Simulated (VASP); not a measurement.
All values below come from PBEsol GGA with spin-orbit coupling, VASP's PBE PAW potentials (set 64) (plane waves; VASP).

VASP input:

File KPOINTS:
```
Regular mesh
0
G
 4 4 5
0 0 0
```

INCAR:
```
SYSTEM = Ti3Pb
PREC = Accurate; ENCUT = 300; LREAL = .False.
LASPH = .True.
EDIFF = 1E-6; NELM = 100; ALGO = Normal
LMAXMIX = 4
ISMEAR = 0; SIGMA = 0.136
GGA = PS; GGA_COMPAT = .False.
MAGMOM = 24*0.0; LSORBIT = .True.; LNONCOLLINEAR = .True.
ISIF = 2
LWAVE = .False.; LCHARG = .False.; LORBIT = 11
```

File POSCAR:
```
Ti3Pb
1
    5.9829680000     0.0000000000     0.0000000000
   -2.9914840000     5.1814030000     0.0000000000
    0.0000000000     0.0000000000     4.8283970000
Ti Pb
6 2
Direct
  0.1616250000   0.3232500000   0.2500000000
  0.8383750000   0.6767500000   0.7500000000
  0.8383750000   0.1616250000   0.7500000000
  0.1616250000   0.8383750000   0.2500000000
  0.6767500000   0.8383750000   0.2500000000
  0.3232500000   0.1616250000   0.7500000000
  0.3333330000   0.6666670000   0.7500000000
  0.6666670000   0.3333330000   0.2500000000
```

POTCAR, in this order: Ti_sv Pb_d (PBE.64 set). Program: vasp_ncl.

The run wrote:

### OUTCAR
```
 ion  position               nearest neighbor table
   1  0.162  0.323  0.250-   4 2.90   5 2.90   8 2.99   8 2.99   7 3.00   7 3.00
   2  0.838  0.677  0.750-   3 2.90   6 2.90   7 2.99   7 2.99   8 3.00   8 3.00
   3  0.838  0.162  0.750-   6 2.90   2 2.90   7 2.99   7 2.99   8 3.00   8 3.00
   4  0.162  0.838  0.250-   5 2.90   1 2.90   8 2.99   8 2.99   7 3.00   7 3.00
   5  0.677  0.838  0.250-   4 2.90   1 2.90   8 2.99   8 2.99   7 3.00   7 3.00
   6  0.323  0.162  0.750-   3 2.90   2 2.90   7 2.99   7 2.99   8 3.00   8 3.00
   7  0.333  0.667  0.750-   2 2.99   6 2.99   3 2.99   3 2.99   2 2.99   6 2.99   4 3.00   4 3.00
                             5 3.00   5 3.00   1 3.00   1 3.00
   8  0.667  0.333  0.250-   1 2.99   5 2.99   4 2.99   4 2.99   1 2.99   5 2.99   3 3.00   3 3.00
                             6 3.00   6 3.00   2 3.00   2 3.00
  LATTYP: Found a hexagonal cell.
 ALAT       =     5.9829680000
 C/A-ratio  =     0.8070237046
 Subroutine PRICEL returns:
 Original cell was already a primitive cell.
 Subroutine GETGRP returns: Found 24 space group operations
The static configuration has the point symmetry D_3d.
 The point group associated with its full space group is D_6h.
The dynamic configuration has the point symmetry D_3d.
The overall configuration has the point symmetry D_3d.
 Subroutine INISYM returns: Found 24 space group operations
 Subroutine IBZKPT returns following result:
 Found     12 irreducible k-points:

 Following reciprocal coordinates:
            Coordinates               Weight
  0.000000  0.000000  0.000000      1.000000
  0.250000 -0.000000  0.000000      6.000000
  0.500000 -0.000000  0.000000      3.000000
  0.250000  0.250000  0.000000      6.000000
  0.000000  0.000000  0.200000      2.000000
  0.250000 -0.000000  0.200000     12.000000
  0.500000 -0.000000  0.200000      6.000000
  0.250000  0.250000  0.200000     12.000000
  0.000000  0.000000  0.400000      2.000000
  0.250000 -0.000000  0.400000     12.000000
  0.500000 -0.000000  0.400000      6.000000
  0.250000  0.250000  0.400000     12.000000
   k-points           NKPTS =     12   k-points in BZ     NKDIM =     12   number of bands    NBANDS=    120
   number of dos      NEDOS =    301   number of ions     NIONS =      8
   total plane-waves  NPLWV =  36288
   dimension x,y,z NGX =    36 NGY =   36 NGZ =   28
   dimension x,y,z NGXF=    72 NGYF=   72 NGZF=   56
   ions per type =               6   2
   PREC   = accura    normal or accurate (medium, high low for compatibility)
   ISTART =      0    job   : 0-new  1-cont  2-samecut
   ICHARG =      2    charge: 1-file 2-atom 10-const
   ISPIN  =      1    spin polarized calculation?
   LNONCOLLINEAR =      T non collinear calculations
   LSORBIT =      T    spin-orbit coupling
   INIWAV =      1    electr: 0-lowe 1-rand  2-diag
   ENCUT  =  300.0 eV  22.05 Ry    4.70 a.u.   8.45  8.45  6.82*2*pi/ulx,y,z
   NELM   =    100;   NELMIN=  2; NELMDL= -5     # of ELM steps
   EDIFF  = 0.1E-05   stopping-criterion for ELM
   LREAL  =      F    real-space projection
   NLSPLINE    = F    spline interpolate recip. space projectors
   LMAXMIX     =    4 max onsite mixed and CHGCAR
   VOSKOWN=      0    Vosko Wilk Nusair interpolation
   EDIFFG = 0.1E-04   stopping-criterion for IOM
   NSW    =      0    number of steps for IOM
   NBLOCK =      1;   KBLOCK =      1    inner block; outer block
   IBRION =     -1    ionic relax: 0-MD 1-quasi-New 2-CG
   NFREE  =      0    steps in history (QN), initial steepest desc. (CG)
   ISIF   =      2    stress and relaxation
   ISYM   =      2    0-nonsym 1-usesym 2-fastsym
   TEIN   =    0.0    initial temperature
   TEBEG  =    0.0;   TEEND  =   0.0 temperature during run
   SMASS  =  -3.00    Nose mass-parameter (am)
   PSTRESS=    0.0 pullay stress
   NELECT =     100.0000    total number of electrons
   EFERMI =   0.00;   METHOD = LEGACY
   ISMEAR =     0;   SIGMA  =   0.14  broadening in eV -4-tet -1-fermi 0-gaus
   IALGO  =     38    algorithm
   LDIAG  =      T    sub-space diagonalisation (order eigenvalues)
...
```

File OSZICAR:
```
       N       E                     dE             d eps       ncg     rms          rms(c)
DAV:   1     0.124979047269E+04    0.12498E+04   -0.35710E+04  2928   0.153E+03
DAV:   2     0.123505708482E+03   -0.11263E+04   -0.11025E+04  2880   0.542E+02
DAV:   3    -0.390979804466E+02   -0.16260E+03   -0.15666E+03  4096   0.209E+02
DAV:   4    -0.644624029032E+02   -0.25364E+02   -0.24577E+02  4320   0.684E+01
DAV:   5    -0.673627394384E+02   -0.29003E+01   -0.28671E+01  4888   0.199E+01    0.207E+01
DAV:   6    -0.599957258393E+02    0.73670E+01   -0.35501E+01  3904   0.335E+01    0.442E+00
DAV:   7    -0.599638773217E+02    0.31849E-01   -0.35406E+00  3744   0.807E+00    0.341E+00
DAV:   8    -0.599462202810E+02    0.17657E-01   -0.39225E-01  4208   0.395E+00    0.163E+00
DAV:   9    -0.599428679250E+02    0.33524E-02   -0.65854E-02  3816   0.119E+00    0.741E-01
DAV:  10    -0.599434298143E+02   -0.56189E-03   -0.72658E-03  4624   0.482E-01    0.180E-01
DAV:  11    -0.599433275934E+02    0.10222E-03   -0.21790E-03  3944   0.266E-01    0.231E-02
DAV:  12    -0.599433297579E+02   -0.21645E-05   -0.14789E-04  3752   0.871E-02    0.120E-02
DAV:  13    -0.599433246610E+02    0.50969E-05   -0.24093E-05  4520   0.220E-02    0.340E-03
DAV:  14    -0.599433256999E+02   -0.10389E-05   -0.11803E-06  2544   0.771E-03    0.137E-03
DAV:  15    -0.599433260233E+02   -0.32340E-06   -0.27794E-07  2040   0.379E-03
   1 F= -.59943326E+02 E0= -.59902623E+02  d E =-.814051E-01  mag=     0.0000     0.0000    -0.0000
```

**OUTCAR**
```
------------------------ aborting loop because EDIFF is reached ----------------------------------------
  FORCE on cell =-STRESS in cart. coord.  units (eV):
  Direction    XX          YY          ZZ          XY          YZ          ZX
  --------------------------------------------------------------------------------------
  Total       -4.9817853     -4.9817867     -5.3402921      0.0000000      0.0000000     -0.0000000
  in kB      -53.3247175    -53.3247324    -57.1621516      0.0000000      0.0000000     -0.0000000
  external PRESSURE =     -54.6038672 kB  Pullay stress =       0.0000000 kB
  volume of cell :      149.68
      direct lattice vectors                 reciprocal lattice vectors
     5.982968000  0.000000000  0.000000000     0.167141125  0.096498960  0.000000000
    -2.991484000  5.181403000  0.000000000     0.000000000  0.192997920  0.000000000
     0.000000000  0.000000000  4.828397000     0.000000000  0.000000000  0.207108073
 POSITION                                       TOTAL-FORCE (eV/Angst)
 -----------------------------------------------------------------------------------
      0.00000      1.67489      1.20710         0.000000     -0.038752      0.000000
      2.99148      3.50651      3.62130         0.000000      0.038752      0.000000
      4.53247      0.83744      3.62130         0.033560     -0.019376      0.000000
     -1.54099      4.34396      1.20710        -0.033560      0.019376      0.000000
      1.54099      4.34396      1.20710         0.033560      0.019376      0.000000
      1.45050      0.83744      3.62130        -0.033560     -0.019376      0.000000
     -0.00000      3.45427      3.62130         0.000000     -0.000000      0.000000
      2.99149      1.72713      1.20710         0.000000      0.000000      0.000000
 -----------------------------------------------------------------------------------
    total drift:                                0.009063     -0.005233      0.004200
  FREE ENERGIE OF THE ION-ELECTRON SYSTEM (eV)
  ---------------------------------------------------
  free  energy   TOTEN  =       -59.9433260233 eV

  energy  without entropy=      -59.8619209111  energy(sigma->0) =      -59.90262347

 total charge

# of ion       s       p       d       tot
------------------------------------------
    1        2.199   6.096   1.923  10.218
    2        2.199   6.096   1.923  10.218
    3        2.199   6.096   1.923  10.218
    4        2.199   6.096   1.923  10.218
    5        2.199   6.096   1.923  10.218
    6        2.199   6.096   1.923  10.218
    7        1.192   1.255   9.808  12.254
    8        1.192   1.255   9.808  12.254
--------------------------------------------------
tot         15.578  39.082  31.155  85.816

 magnetization (x)

# of ion       s       p       d       tot
------------------------------------------
    1        0.000   0.000  -0.000  -0.000
    2        0.000  -0.000  -0.000  -0.000
    3        0.000  -0.000  -0.000  -0.000
    4        0.000  -0.000  -0.000  -0.000
    5        0.000   0.000   0.000   0.000
    6        0.000   0.000   0.000   0.000
    7        0.000   0.000   0.000   0.000
    8        0.000   0.000   0.000   0.000
--------------------------------------------------
tot          0.000  -0.000  -0.000  -0.000

 magnetization (y)

# of ion       s       p       d       tot
------------------------------------------
    1       -0.000   0.000   0.000  -0.000
    2       -0.000   0.000  -0.000  -0.000
    3        0.000  -0.000  -0.000  -0.000
    4        0.000   0.000  -0.000  -0.000
    5        0.000   0.000  -0.000  -0.000
    6        0.000   0.000  -0.000  -0.000
    7        0.000   0.000   0.000   0.000
    8        0.000   0.000  -0.000  -0.000
--------------------------------------------------
tot         -0.000  -0.000  -0.000  -0.000

 magnetization (z)

# of ion       s       p       d       tot
------------------------------------------
    1       -0.000   0.000  -0.000  -0.000
    2        0.000  -0.000  -0.000  -0.000
    3        0.000   0.000  -0.000  -0.000
    4       -0.000   0.000  -0.000  -0.000
    5        0.000  -0.000  -0.000  -0.000
    6       -0.000   0.000  -0.000  -0.000
    7        0.000   0.000   0.000   0.000
    8        0.000   0.000   0.000   0.000
--------------------------------------------------
tot         -0.000   0.000  -0.000  -0.000

 Ion:    1  E_soc:     -0.0120077

 Ion:    2  E_soc:     -0.0120077

 Ion:    3  E_soc:     -0.0120077

 Ion:    4  E_soc:     -0.0120077

 Ion:    5  E_soc:     -0.0120077

 Ion:    6  E_soc:     -0.0120077

 Ion:    7  E_soc:     -1.0880377

 Ion:    8  E_soc:     -1.0880377
```
(Selected blocks of OUTCAR.)

At this cut-off the stress carries a Pulay error, which pulls relaxed volumes low.

The structure comes from a computed database's Ti3Pb entry (P6_3/mmc); how it stands against other phases isn't given here. The cell was not relaxed at this level. The k-mesh is coarse (spacing up to 0.30 per Å, 2π included), so the numbers may not be converged in it. The run is one of a series of settings (GGA_COMPAT = .FALSE., LNONCOLLINEAR = .TRUE., LSORBIT = .TRUE., MAGMOM = 0.0 0.0 0.0 0.0 0.0 0.0 0.0 0.0 0.0 0.0 0.0 0.0 0.0 0.0 0.0 0.0 0.0 0.0 0.0 0.0 0.0 0.0 0.0 0.0, program vasp_ncl against the base run), some of them coarse on purpose.
